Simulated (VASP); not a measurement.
Input:

```xyz
2
Lattice="2.6523 0.0000 0.0000 -1.3261 2.2970 0.0000 0.0000 0.0000 4.3266" Properties=species:S:1:pos:R:3 pbc="T T T"
Li    -0.0014    -0.0487     2.2013
Rh     1.3275     0.8144    -0.0380
```

All values below come from LDA (Ceperley-Alder, Perdew-Zunger), VASP's LDA PAW potentials (set 64) (plane waves; VASP). Settings: 400 eV cut-off, 10×10×5 Γ-centred mesh, Gaussian smearing of 0.10 eV, potentials Li_sv Rh_pv.

At this cut-off the stress carries a Pulay error, which pulls relaxed volumes low. The run has a spin-polarised start.

Predict the cell moment, energy per atom (σ→0), pressure, largest force, band gap (on the k-mesh) with the smallest direct gap where there is one.

* **band gap (on the k-mesh)**: none (metal, semimetal or under 0.01 eV)
* **cell moment**: 0.33 μB
* **energy per atom (σ→0)**: -5.499 eV/atom
* **pressure**: -9.15 GPa
* **largest force**: 0.327 eV/Å

Give the moment on each site (PAW-sphere projection).

```
site  moment (μB)
----  -----------
Li1          0.00
Rh2          0.32
```

Only differences to runs with the same potentials and settings are physical.

The structure comes from a computed database's LiRh entry; how it stands against other phases isn't given here. The cell was not relaxed at this level, atoms are displaced from their ideal sites.
